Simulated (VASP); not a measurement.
# CeAu2 (Fd-3m) in VASP: a series of runs, part 2 of 2

VASP 6.6.1.

**3. Single point, r2SCAN, collinear spin, antiferromagnetic start**

Contents of POSCAR:

```
CeAu2
1.0
    0.0000000000      4.1481355100      4.1481355100
    4.1481355100      0.0000000000      4.1481355100
    4.1481355100      4.1481355100      0.0000000000
Au Ce
4 2
Direct
    0.6250000000      0.6250000000      0.6250000000
    0.1250000000      0.6250000000      0.6250000000
    0.6250000000      0.6250000000      0.1250000000
    0.6250000000      0.1250000000      0.6250000000
    0.0000000000      0.0000000000      0.0000000000
    0.2500000000      0.2500000000      0.2500000000
```

Contents of INCAR.step1:

```
  PREC = Accurate
  ENCUT = 520
  ISMEAR = -5
  SIGMA = 0.1
  LREAL = False
  LASPH = True
  NELM = 150
  ISPIN = 2
  MAGMOM = 0 0 0 0 1 -1
  LMAXMIX = 6
  NBANDS = 47
  GGA = PE
  ALGO = Normal
  EDIFF = 1E-4
  LWAVE = True
  LCHARG = False
```

Contents of INCAR.step2:

```
  PREC = Accurate
  ENCUT = 520
  EDIFF = 1E-6
  ISMEAR = -1
  SIGMA = 0.1
  LREAL = False
  LASPH = True
  NELM = 150
  ALGO = Normal
  ISIF = 2
  LWAVE = False
  LCHARG = False
  ISPIN = 2
  MAGMOM = 0 0 0 0 1 -1
  LORBIT = 11
  LMAXMIX = 6
  METAGGA = R2SCAN
  LMIXTAU = True
  NBANDS = 47
  ISTART = 1
```

Contents of KPOINTS:

```
Automatic mesh
0
Gamma
  5 5 5
```

Potentials or basis: VASP PAW PBE potentials, release 64 (Au, Ce).

The run is started by

```sh
> cat potpaw_PBE.64/Au/POTCAR potpaw_PBE.64/Ce/POTCAR > POTCAR
> cp INCAR.step1 INCAR
> mpirun -np 1 vasp_std > vasp.out
> cp INCAR.step2 INCAR
> mpirun -np 1 vasp_std > vasp.out
```

OUTCAR:

```text
PREC = Accurate
   ENCUT = 520
   EDIFF = 1E-6
   ISMEAR = -1
   LREAL = False
   LASPH = True
   NELM = 150
   ISIF = 2
   ISPIN = 2
   LORBIT = 11
   METAGGA = R2SCAN
   ISTART = 1

 ion  position               nearest neighbor table
   1  0.625  0.625  0.625-   2 2.93   3 2.93   4 2.93   3 2.93   4 2.93   2 2.93
   2  0.125  0.625  0.625-   1 2.93   3 2.93   4 2.93   1 2.93   3 2.93   4 2.93
   3  0.625  0.625  0.125-   1 2.93   1 2.93   2 2.93   4 2.93   4 2.93   2 2.93
   4  0.625  0.125  0.625-   1 2.93   3 2.93   1 2.93   2 2.93   3 2.93   2 2.93
   5  0.000  0.000  0.000-
   6  0.250  0.250  0.250-

  LATTYP: Found a face centered cubic cell.
 ALAT       =     8.2962710200

  Lattice vectors:

 A1 = (   0.0000000000,   4.1481355100,   4.1481355100)
 A2 = (   4.1481355100,   0.0000000000,   4.1481355100)
 A3 = (   4.1481355100,   4.1481355100,   0.0000000000)

Analysis of symmetry for initial positions (statically):
=====================================================================
 Subroutine PRICEL returns:
 Original cell was already a primitive cell.

 Routine SETGRP: Setting up the symmetry group for a
 face centered cubic supercell.

 Subroutine GETGRP returns: Found 48 space group operations
 (whereof 24 operations were pure point group operations)
 out of a pool of 48 trial point group operations.

The static configuration has the point symmetry T_d .
 The point group associated with its full space group is O_h .

Analysis of symmetry for dynamics (positions and initial velocities):
=====================================================================
 Subroutine PRICEL returns:
 Original cell was already a primitive cell.

 Routine SETGRP: Setting up the symmetry group for a
 face centered cubic supercell.

 Subroutine GETGRP returns: Found 48 space group operations
 (whereof 24 operations were pure point group operations)
 out of a pool of 48 trial point group operations.

The dynamic configuration has the point symmetry T_d .
 The point group associated with its full space group is O_h .

Analysis of structural, dynamic, and magnetic symmetry:
=====================================================================
 Subroutine PRICEL returns:
 Original cell was already a primitive cell.

 Routine SETGRP: Setting up the symmetry group for a
 face centered cubic supercell.

 Subroutine GETGRP returns: Found 48 space group operations
 (whereof 24 operations were pure point group operations)
 out of a pool of 48 trial point group operations.

The overall configuration has the point symmetry T_d .
 The point group associated with its full space group is O_h .

 Subroutine INISYM returns: Found 48 space group operations
 (whereof 24 operations are pure point group operations),
 and found     1 'primitive' translations

----------------------------------------------------------------------------------------

                                     Primitive cell

  volume of cell :     142.7542

  direct lattice vectors                    reciprocal lattice vectors
     0.000000000  4.148135510  4.148135510    -0.120536082  0.120536082  0.120536082
     4.148135510  0.000000000  4.148135510     0.120536082 -0.120536082  0.120536082
[... 79 lines left out ...]
   LREAL  =      F    real-space projection
[... 7 lines left out ...]
   TEBEG  =    0.0;   TEEND  =   0.0 temperature during run
   PSTRESS=    0.0 pullay stress
   NELECT =      68.0000    total number of electrons
   NUPDOWN=      -1.0000    fix difference up-down
   EMIN   =  10.00;   EMAX   =-10.00  energy-range for DOS
   EFERMI =   0.00;   METHOD = LEGACY
   ISMEAR =    -1;   SIGMA  =   0.10  broadening in eV -4-tet -1-fermi 0-gaus
   EFERMI_NEDOS =   21; number of points for ismear=-14 and -15
   IALGO  =     38    algorithm
   IMIX   =      4    mixing-type and parameters
     AMIX     =   0.40;   BMIX     =  1.00
     AMIX_MAG =   1.60;   BMIX_MAG =  1.00
  volume/ion in A,a.u.               =      23.79       160.56
  Fermi-wavevector in a.u.,A,eV,Ry     =   1.278542  2.416093 22.241017  1.634669
  Thomas-Fermi vector in A             =   2.411078
   LORBIT       =     11    0 simple, 1 ext, 2 COOP (PROOUT), +10 PAW based schemes
   METAGGA = R2SCAN    functional components
   LHFCALC =     F    Hartree Fock is set to
   AEXX    =    0.0000 exact exchange contribution
   IVDW    =     0    specifies the selected vdW correction
   LEPSILON=     F    determine dielectric tensor
   LRPA    =     F    only Hartree local field effects (RPA)
 spin polarized calculation
  energy-cutoff  :      520.00
  volume of cell :      142.75
 maximum number of plane-waves:      3863
 NGX is ok and might be reduce to    48
   NGX = 21   NGY = 21   NGZ = 21

 number of electron      68.0000009 magnetization      -0.0000000

 number of electron      68.0000009 magnetization       0.0000000

 Free energy of the ion-electron system (eV)
  ---------------------------------------------------
  ext. energy  EPLUGINS =         0.00000000
  ---------------------------------------------------
  free energy    TOTEN  =      -267.27047949 eV

  energy without entropy =     -267.08850960  energy(sigma->0) =     -267.17949454

 E-fermi :   7.8998     XC(G=0): -11.9330

 val. band max:        7.8394157242   @ k =   0.4000   0.0000   0.0000
 cond. band min:       7.9795781997   @ k =  -0.4000   0.2000   0.0000
 fundamental gap:      0.1401624755
 Fermi energy:         7.8998030626

 spin component 1

 k-point     1 :       0.0000    0.0000    0.0000
  band No.  band energies     occupation
      1     -28.3591      1.00000
      2     -27.7930      1.00000
      3     -10.8724      1.00000
      4     -10.8717      1.00000
      5     -10.8717      1.00000
      6     -10.2667      1.00000
[... 479 lines left out ...]
     45       9.4291      0.00000
     46       9.4630      0.00000
 Fermi energy:         7.8998030626

 spin component 2

 k-point     1 :       0.0000    0.0000    0.0000
  band No.  band energies     occupation
      1     -28.3591      1.00000
      2     -27.7930      1.00000
      3     -10.8724      1.00000
      4     -10.8717      1.00000
      5     -10.8717      1.00000
      6     -10.2667      1.00000
[... 479 lines left out ...]
     45       9.4291      0.00000
     46       9.4630      0.00000
 [bands above 46 left out]

------------------------ aborting loop because EDIFF is reached ----------------------------------------

  FORCE on cell =-STRESS in cart. coord.  units (eV):
  Direction    XX          YY          ZZ          XY          YZ          ZX
  --------------------------------------------------------------------------------------
  -------------------------------------------------------------------------------------
  Total       -5.2843482     -5.2843482     -5.2843482     -0.0000000     -0.0000000     -0.0000000
  in kB      -59.3079908    -59.3079908    -59.3079908     -0.0000000     -0.0000000     -0.0000000
  external PRESSURE =     -59.3079908 kB  Pullay stress =       0.0000000 kB

 VOLUME and BASIS-vectors are now :
 -----------------------------------------------------------------------------
  energy-cutoff  :      520.00
  volume of cell :      142.75
      direct lattice vectors                 reciprocal lattice vectors
     0.000000000  4.148135510  4.148135510    -0.120536082  0.120536082  0.120536082
     4.148135510  0.000000000  4.148135510     0.120536082 -0.120536082  0.120536082
     4.148135510  4.148135510  0.000000000     0.120536082  0.120536082 -0.120536082

 POSITION                                       TOTAL-FORCE (eV/Angst)
 -----------------------------------------------------------------------------------
      5.18517      5.18517      5.18517         0.000000     -0.000000      0.000000
      5.18517      3.11110      3.11110         0.000000     -0.000000      0.000000
      3.11110      3.11110      5.18517         0.000000     -0.000000      0.000000
      3.11110      5.18517      3.11110         0.000000     -0.000000      0.000000
      0.00000      0.00000      0.00000         0.000000      0.000000      0.000000
      2.07407      2.07407      2.07407        -0.000000     -0.000000     -0.000000
 -----------------------------------------------------------------------------------
    total drift:                                0.000000      0.000000     -0.000000

  FREE ENERGIE OF THE ION-ELECTRON SYSTEM (eV)
  ---------------------------------------------------
  free  energy   TOTEN  =      -267.2704794861 eV

  energy  without entropy=     -267.0885095979  energy(sigma->0) =     -267.17949454

 total charge

# of ion       s       p       d       f       tot
--------------------------------------------------
    1        0.639   0.343   8.666   0.000   9.648
    2        0.639   0.343   8.666   0.000   9.648
    3        0.639   0.343   8.666   0.000   9.648
    4        0.639   0.343   8.666   0.000   9.648
    5        2.125   5.705   0.638   1.157   9.626
    6        2.125   5.705   0.638   1.157   9.626
--------------------------------------------------
tot          6.807  12.782  35.941   2.315  57.845

 magnetization (x)

# of ion       s       p       d       f       tot
--------------------------------------------------
    1        0.000   0.000   0.000   0.000   0.000
    2        0.000   0.000   0.000   0.000   0.000
    3        0.000   0.000   0.000   0.000   0.000
    4        0.000   0.000   0.000   0.000   0.000
    5        0.001  -0.016   0.022   1.027   1.034
    6       -0.001   0.016  -0.022  -1.027  -1.034
--------------------------------------------------
tot          0.000   0.000   0.000  -0.000  -0.000
```

Wall time 19 min (1 thread of Intel Xeon 6975P-C (Granite Rapids), shared host); peak memory 0.5 GiB.

What came out:

- Free energy: -267.2705 eV
- Pressure: -5.9 GPa
- Band gap on the k mesh: zero (filled and empty bands overlap)
- Net moment: 0.00 μB per cell
- Site moments: Au +0.00; Ce +1.03, -1.03 μB
- Valence electrons inside the program's atomic spheres: Au 9.65; Ce 9.63

Caveat: the magnetic or orbital state may not be the lowest; the cell stands under tension; the antiferromagnetic order is the one typed at the start, and another may lie lower; the PAW data sets were made with another functional, which shifts forces and pressure a little; spin-orbit coupling is left out, which moves the levels of the heavy elements; semilocal functionals describe open f shells poorly, which spoils levels, moments and volumes.

The gap in the log of VASP goes by the Fermi energy; the results here count the filled bands.